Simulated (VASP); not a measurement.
# NbW (Fm-3m) in VASP: further runs

NbW is run at these levels: PBE, PBEsol; tasks: single point, relaxation of cell and atoms.

All numbers are computed with VASP 6.6.1; they aren't measurements. Logs are shortened: lines on timing, memory, paths and dates and some standing lists are left out, and cuts for length are marked.

### Step 1. The cell of the first run

The structure is cubic, space group Fm-3m (No. 225). The conventional cell has a = 5.359 Å, b = 5.359 Å, c = 5.359 Å, α = 90.00°, β = 90.00°, γ = 90.00°. Within 3.5 Å of Nb (site symmetry m-3m) lie 6 W at 2.68 Å. W (site symmetry m-3m) has 6 Nb at 2.68 Å within 3.5 Å.

### Step 2. Single point, PBE

Contents of INCAR:

```
PREC = Accurate
ENCUT = 500
EDIFF = 1E-6
ISMEAR = -1
SIGMA = 0.05
LREAL = False
LASPH = True
NELM = 120
ALGO = Normal
ISIF = 2
LWAVE = False
LCHARG = False
GGA = PE
NBANDS = 20
GGA_COMPAT = False
```

Contents of KPOINTS:

```
regular mesh
0
Gamma
  9 9 9
```

Contents of POSCAR:

```
NbW
1.0
    0.0000000000      2.6793400000      2.6793400000
    2.6793400000      0.0000000000      2.6793400000
    2.6793400000      2.6793400000      0.0000000000
Nb W
1 1
Direct
    0.0000000000      0.0000000000      0.0000000000
    0.5000000000      0.5000000000      0.5000000000
```

Potentials or basis: VASP PAW PBE potentials, release 64 (Nb_sv, W_sv).

The run is started by

```sh
cat potpaw_PBE.64/Nb_sv/POTCAR potpaw_PBE.64/W_sv/POTCAR > POTCAR
mpirun -np 1 vasp_std > vasp.out
```

OUTCAR:

```text
PREC = Accurate
   ENCUT = 500
   EDIFF = 1E-6
   ISMEAR = -1
   LREAL = False
   LASPH = True
   NELM = 120
   ISIF = 2
   GGA = PE

 ion  position               nearest neighbor table
   1  0.000  0.000  0.000-   2 2.68   2 2.68   2 2.68   2 2.68   2 2.68   2 2.68
   2  0.500  0.500  0.500-   1 2.68   1 2.68   1 2.68   1 2.68   1 2.68   1 2.68

  LATTYP: Found a face centered cubic cell.
 ALAT       =     5.3586800000

  Lattice vectors:

 A1 = (   0.0000000000,   2.6793400000,   2.6793400000)
 A2 = (   2.6793400000,   0.0000000000,   2.6793400000)
 A3 = (   2.6793400000,   2.6793400000,   0.0000000000)

Analysis of symmetry for initial positions (statically):
=====================================================================
 Subroutine PRICEL returns:
 Original cell was already a primitive cell.

 Routine SETGRP: Setting up the symmetry group for a
 face centered cubic supercell.

 Subroutine GETGRP returns: Found 48 space group operations
 (whereof 48 operations were pure point group operations)
 out of a pool of 48 trial point group operations.

The static configuration has the point symmetry O_h .

Analysis of symmetry for dynamics (positions and initial velocities):
=====================================================================
 Subroutine PRICEL returns:
 Original cell was already a primitive cell.

 Routine SETGRP: Setting up the symmetry group for a
 face centered cubic supercell.

 Subroutine GETGRP returns: Found 48 space group operations
 (whereof 48 operations were pure point group operations)
 out of a pool of 48 trial point group operations.

The dynamic configuration has the point symmetry O_h .

 Subroutine INISYM returns: Found 48 space group operations
 (whereof 48 operations are pure point group operations),
 and found     1 'primitive' translations

----------------------------------------------------------------------------------------

                                     Primitive cell

  volume of cell :      38.4692

  direct lattice vectors                    reciprocal lattice vectors
     0.000000000  2.679340000  2.679340000    -0.186613121  0.186613121  0.186613121
     2.679340000  0.000000000  2.679340000     0.186613121 -0.186613121  0.186613121
     2.679340000  2.679340000  0.000000000     0.186613121  0.186613121 -0.186613121

  length of vectors
     3.789158966  3.789158966  3.789158966     0.323223407  0.323223407  0.323223407

  position of ions in fractional coordinates (direct lattice)
     0.000000000  0.000000000  0.000000000
     0.500000000  0.500000000  0.500000000

  ion indices of the primitive-cell ions
   primitive index   ion index
                 1           1
                 2           2

----------------------------------------------------------------------------------------

 KPOINTS: regular mesh

Automatic generation of k-mesh.
 Grid dimensions read from file:
 generate k-points for:    9    9    9

 Generating k-lattice:

  Cartesian coordinates                     Fractional coordinates (reciprocal lattice)
    -0.020734791  0.020734791  0.020734791     0.111111111  0.000000000  0.000000000
     0.020734791 -0.020734791  0.020734791     0.000000000  0.111111111  0.000000000
     0.020734791  0.020734791 -0.020734791     0.000000000  0.000000000  0.111111111

  Length of vectors
     0.035913712  0.035913712  0.035913712

  Shift w.r.t. Gamma in fractional coordinates (k-lattice)
     0.000000000  0.000000000  0.000000000

 Subroutine IBZKPT returns following result:
 ===========================================

 Found     35 irreducible k-points:

 Following reciprocal coordinates:
            Coordinates               Weight
  0.000000  0.000000  0.000000      1.000000
  0.111111  0.000000  0.000000      8.000000
  0.222222  0.000000  0.000000      8.000000
  0.333333  0.000000  0.000000      8.000000
  0.444444  0.000000  0.000000      8.000000
  0.111111  0.111111  0.000000      6.000000
[... 16 lines left out ...]
 -0.333333  0.333333  0.000000     12.000000
  0.444444  0.444444  0.000000      6.000000
 [... further k-points ...]
   k-points           NKPTS =     35   k-points in BZ     NKDIM =     35   number of bands    NBANDS=     20
   number of dos      NEDOS =    301   number of ions     NIONS =      2
   total plane-waves  NPLWV =  21952
   dimension x,y,z NGX =    28 NGY =   28 NGZ =   28
   dimension x,y,z NGXF=    56 NGYF=   56 NGZF=   56
   ions per type =               1   1
   NGX,Y,Z   is equivalent  to a cutoff of  12.28, 12.28, 12.28 a.u.
   NGXF,Y,Z  is equivalent  to a cutoff of  24.57, 24.57, 24.57 a.u.
 SYSTEM =  unknown system
   PREC   = accura    normal or accurate (medium, high low for compatibility)
   ISTART =      0    job   : 0-new  1-cont  2-samecut
   ICHARG =      2    charge: 1-file 2-atom 10-const
   ISPIN  =      1    spin polarized calculation?
   LNONCOLLINEAR =      F non collinear calculations
   LSORBIT =      F    spin-orbit coupling
   LASPH  =      T    aspherical Exc in radial PAW
   ENCUT  =  500.0 eV  36.75 Ry    6.06 a.u.   6.91  6.91  6.91*2*pi/ulx,y,z
   NELM   =    120;   NELMIN=  2; NELMDL= -5     # of ELM steps
   EDIFF  = 0.1E-05   stopping-criterion for ELM
   LREAL  =      F    real-space projection
   EDIFFG = 0.1E-04   stopping-criterion for IOM
   NSW    =      0    number of steps for IOM
   IBRION =     -1    ionic relax: 0-MD 1-quasi-New 2-CG
   NFREE  =      0    steps in history (QN), initial steepest desc. (CG)
   ISIF   =      2    stress and relaxation
   ISYM   =      2    0-nonsym 1-usesym 2-fastsym
   POTIM  = 0.5000    time-step for ionic-motion
   TEBEG  =    0.0;   TEEND  =   0.0 temperature during run
   PSTRESS=    0.0 pullay stress
   NELECT =      27.0000    total number of electrons
   NUPDOWN=      -1.0000    fix difference up-down
   EMIN   =  10.00;   EMAX   =-10.00  energy-range for DOS
   EFERMI =   0.00;   METHOD = LEGACY
   ISMEAR =    -1;   SIGMA  =   0.05  broadening in eV -4-tet -1-fermi 0-gaus
   EFERMI_NEDOS =   21; number of points for ismear=-14 and -15
   IALGO  =     38    algorithm
   IMIX   =      4    mixing-type and parameters
     AMIX     =   0.40;   BMIX     =  1.00
     AMIX_MAG =   1.60;   BMIX_MAG =  1.00
  volume/ion in A,a.u.               =      19.23       129.80
  Fermi-wavevector in a.u.,A,eV,Ry     =   1.454872  2.749310 28.798825  2.116654
  Thomas-Fermi vector in A             =   2.571973
   LORBIT       =      0    0 simple, 1 ext, 2 COOP (PROOUT), +10 PAW based schemes
   GGA     = PE    functional components
   LHFCALC =     F    Hartree Fock is set to
   AEXX    =    0.0000 exact exchange contribution
   IVDW    =     0    specifies the selected vdW correction
   LEPSILON=     F    determine dielectric tensor
   LRPA    =     F    only Hartree local field effects (RPA)
 non-spin polarized calculation
  energy-cutoff  :      500.00
  volume of cell :       38.47
 maximum number of plane-waves:      1002
   NGX = 13   NGY = 13   NGZ = 13

 number of electron      27.0000002 magnetization

 Free energy of the ion-electron system (eV)
  ---------------------------------------------------
  ext. energy  EPLUGINS =         0.00000000
  ---------------------------------------------------
  free energy    TOTEN  =       -20.81813011 eV

  energy without entropy =      -20.80866128  energy(sigma->0) =      -20.81339569

 E-fermi :   9.4626     XC(G=0): -12.2410

 val. band max:        9.4593167316   @ k =   0.4444   0.4444   0.0000
 cond. band min:       9.5163030640   @ k =  -0.4444   0.2222   0.1111
 fundamental gap:      0.0569863324
 Fermi energy:         9.4626455193

 k-point     1 :       0.0000    0.0000    0.0000
  band No.  band energies     occupation
      1     -64.1906      2.00000
      2     -45.0926      2.00000
      3     -28.4418      2.00000
      4     -28.4418      2.00000
      5     -28.4418      2.00000
      6     -21.1231      2.00000
[... 12 lines left out ...]
     19      17.0554      0.00000
     20      17.0554      0.00000

 k-point     2 :       0.1111    0.0000    0.0000
  band No.  band energies     occupation
      1     -64.1904      2.00000
      2     -45.0925      2.00000
      3     -28.4436      2.00000
      4     -28.4408      2.00000
      5     -28.4408      2.00000
      6     -21.1433      2.00000
[... 12 lines left out ...]
     19      16.0890      0.00000
     20      17.4464      0.00000

 k-point     3 :       0.2222    0.0000    0.0000
  band No.  band energies     occupation
      1     -64.1897      2.00000
      2     -45.0921      2.00000
      3     -28.4482      2.00000
      4     -28.4384      2.00000
      5     -28.4384      2.00000
      6     -21.1938      2.00000
[... 12 lines left out ...]
     19      14.3118      0.00000
     20      17.4512      0.00000

 k-point     4 :       0.3333    0.0000    0.0000
  band No.  band energies     occupation
      1     -64.1890      2.00000
      2     -45.0916      2.00000
      3     -28.4536      2.00000
      4     -28.4356      2.00000
      5     -28.4356      2.00000
      6     -21.2505      2.00000
[... 12 lines left out ...]
     19      12.5706      0.00000
     20      14.9127      0.00000

 k-point     5 :       0.4444    0.0000    0.0000
  band No.  band energies     occupation
      1     -64.1885      2.00000
      2     -45.0914      2.00000
      3     -28.4571      2.00000
      4     -28.4338      2.00000
      5     -28.4338      2.00000
      6     -21.2870      2.00000
[... 12 lines left out ...]
     19      11.3678      0.00000
     20      13.0750      0.00000

 k-point     6 :       0.1111    0.1111    0.0000
  band No.  band energies     occupation
      1     -64.1903      2.00000
      2     -45.0923      2.00000
      3     -28.4461      2.00000
      4     -28.4461      2.00000
      5     -28.4353      2.00000
      6     -21.1658      2.00000
[... 12 lines left out ...]
     19      17.0257      0.00000
     20      17.6065      0.00000

 k-point     7 :       0.2222    0.1111    0.0000
  band No.  band energies     occupation
      1     -64.1898      2.00000
      2     -45.0918      2.00000
      3     -28.4510      2.00000
      4     -28.4485      2.00000
      5     -28.4336      2.00000
      6     -21.2050      2.00000
[... 12 lines left out ...]
     19      15.9575      0.00000
     20      18.4983      0.00000
[... 277 lines left out ...]
 k-point    20 :       0.3333    0.3333    0.0000
  band No.  band energies     occupation
      1     -64.1885      2.00000
      2     -45.0879      2.00000
      3     -28.4787      2.00000
      4     -28.4701      2.00000
      5     -28.4701      2.00000
      6     -21.2214      2.00000
[... 12 lines left out ...]
     19      16.9007      0.00000
     20      17.3162      0.00000

 k-point    21 :       0.4444    0.3333    0.0000
  band No.  band energies     occupation
      1     -64.1881      2.00000
      2     -45.0866      2.00000
      3     -28.5021      2.00000
      4     -28.4729      2.00000
      5     -28.4712      2.00000
      6     -21.1971      2.00000
[... 12 lines left out ...]
     19      14.9325      0.00000
     20      15.6354      0.00000

 k-point    22 :      -0.4444    0.3333    0.0000
  band No.  band energies     occupation
      1     -64.1878      2.00000
      2     -45.0865      2.00000
      3     -28.5128      2.00000
      4     -28.4700      2.00000
      5     -28.4634      2.00000
      6     -21.1931      2.00000
[... 12 lines left out ...]
     19      13.5069      0.00000
     20      13.8825      0.00000

 k-point    23 :      -0.3333    0.3333    0.0000
  band No.  band energies     occupation
      1     -64.1879      2.00000
      2     -45.0875      2.00000
      3     -28.5061      2.00000
      4     -28.4624      2.00000
      5     -28.4503      2.00000
      6     -21.2320      2.00000
[... 12 lines left out ...]
     19      12.8310      0.00000
     20      14.6377      0.00000

 k-point    24 :       0.4444    0.4444    0.0000
  band No.  band energies     occupation
      1     -64.1878      2.00000
      2     -45.0851      2.00000
      3     -28.5242      2.00000
      4     -28.4786      2.00000
      5     -28.4786      2.00000
      6     -21.1731      2.00000
[... 12 lines left out ...]
     19      15.2651      0.00000
     20      15.2651      0.00000

 [... further k-points ...]

------------------------ aborting loop because EDIFF is reached ----------------------------------------

  FORCE on cell =-STRESS in cart. coord.  units (eV):
  Direction    XX          YY          ZZ          XY          YZ          ZX
  --------------------------------------------------------------------------------------
  -------------------------------------------------------------------------------------
  Total        0.0008657      0.0008657      0.0008657     -0.0000000     -0.0000000      0.0000000
  in kB        0.0360554      0.0360554      0.0360554     -0.0000000     -0.0000000      0.0000000
  external PRESSURE =       0.0360554 kB  Pullay stress =       0.0000000 kB

 VOLUME and BASIS-vectors are now :
 -----------------------------------------------------------------------------
  energy-cutoff  :      500.00
  volume of cell :       38.47
      direct lattice vectors                 reciprocal lattice vectors
     0.000000000  2.679340000  2.679340000    -0.186613121  0.186613121  0.186613121
     2.679340000  0.000000000  2.679340000     0.186613121 -0.186613121  0.186613121
     2.679340000  2.679340000  0.000000000     0.186613121  0.186613121 -0.186613121

 POSITION                                       TOTAL-FORCE (eV/Angst)
 -----------------------------------------------------------------------------------
      0.00000      0.00000      0.00000         0.000000     -0.000000      0.000000
      2.67934      2.67934      2.67934        -0.000000      0.000000     -0.000000
 -----------------------------------------------------------------------------------
    total drift:                                0.000000      0.000000      0.000000

  FREE ENERGIE OF THE ION-ELECTRON SYSTEM (eV)
  ---------------------------------------------------
  free  energy   TOTEN  =       -20.8181301078 eV

  energy  without entropy=      -20.8086612803  energy(sigma->0) =      -20.81339569
```

Wall time 25 s (1 thread of Intel Xeon (Emerald Rapids), shared host); peak memory 0.17 GiB.

Results:

* Free energy: -20.8181 eV
* Pressure: 0.0 GPa
* Band gap on the k mesh: zero (an odd number of electrons rules out a gap without spin polarisation)

Caveat: spin-orbit coupling is left out, which moves the levels of the heavy elements.

### Step 3. Relaxation of cell and atoms, PBEsol, target pressure 20 GPa, at which the enthalpy is minimised

Contents of INCAR:

```
SYSTEM = NbW
PREC = Accurate
ENCUT = 500
EDIFF = 1E-7
ISMEAR = -1
SIGMA = 0.05
LREAL = .FALSE.
LASPH = .TRUE.
NELM = 120
ALGO = Normal
ISIF = 3
LWAVE = .FALSE.
LCHARG = .FALSE.
GGA = PS
IBRION = 2
NSW = 60
EDIFFG = -0.01
PSTRESS = 200.0
GGA_COMPAT = .FALSE.
NELMIN = 4
```

Contents of KPOINTS:

```
regular mesh
0
G
  9 9 9
  0 0 0
```

POSCAR is that of step 2.

Potentials or basis: VASP PAW PBE potentials, release 64 (Nb_sv, W_sv).

The run is started by

```sh
cat potpaw_PBE.64/Nb_sv/POTCAR potpaw_PBE.64/W_sv/POTCAR > POTCAR
mpirun -np 1 vasp_std > vasp.out
```

Run time: 1.8 min. Hardware: 1 thread of Intel Xeon 8481C, shared host; peak memory 0.19 GiB.

The run converged. Its results:

```
Free energy                                                : -22.1277 eV
Relaxed volume                                             : 17.00 Å³/atom
Relaxed cell                                               : a = 3.637 Å, b = 3.637 Å, c = 3.637 Å, α = 60.00°, β = 60.00°, γ = 60.00°
Space group after relaxing (to 0.1 Å)                      : Fm-3m (No. 225)
Energy change on relaxing (the run minimises the enthalpy) : +79.2 meV/atom
Ionic steps                                                : 5
Pressure after relaxing                                    : 20.0 GPa
Band gap on the k mesh                                     : zero (an odd number of electrons rules out a gap without spin polarisation)
```

Step by step:
```csv
step,energy change (eV),largest force (eV/Å),pressure (GPa),volume (Å³)
1,0.0000,0.0000,-5.97,38.47
2,5.9813,0.0000,205.60,23.59
3,0.0917,0.0000,15.50,34.61
4,0.1371,0.0000,18.64,34.18
5,0.1585,0.0000,20.01,34.01
```

Final structure:
```
Nb W
1.0
     0.00000    2.57141    2.57141
     2.57141    0.00000    2.57141
     2.57141    2.57141    0.00000
Nb W
1 1
Direct
  0.00000 0.00000 0.00000
  0.50000 0.50000 0.50000
```

Levels at points of the mesh, in eV from the Fermi level:
```csv
k point,band 10,band 11,band 12,band 13,band 14,band 15,band 16,band 17
"(0.00, 0.00, 0.00)",-3.96,-3.96,-3.66,-3.66,-3.66,5.88,5.88,7.33
```

Caveat: the cell is relaxed towards a set pressure, so the run minimises the enthalpy, not the energy; the PAW data sets were made with another functional, which shifts forces and pressure a little; spin-orbit coupling is left out, which moves the levels of the heavy elements.

(Part 1 of 2 ends here.)

The gap in the log of VASP goes by the Fermi energy; the results here count the filled bands.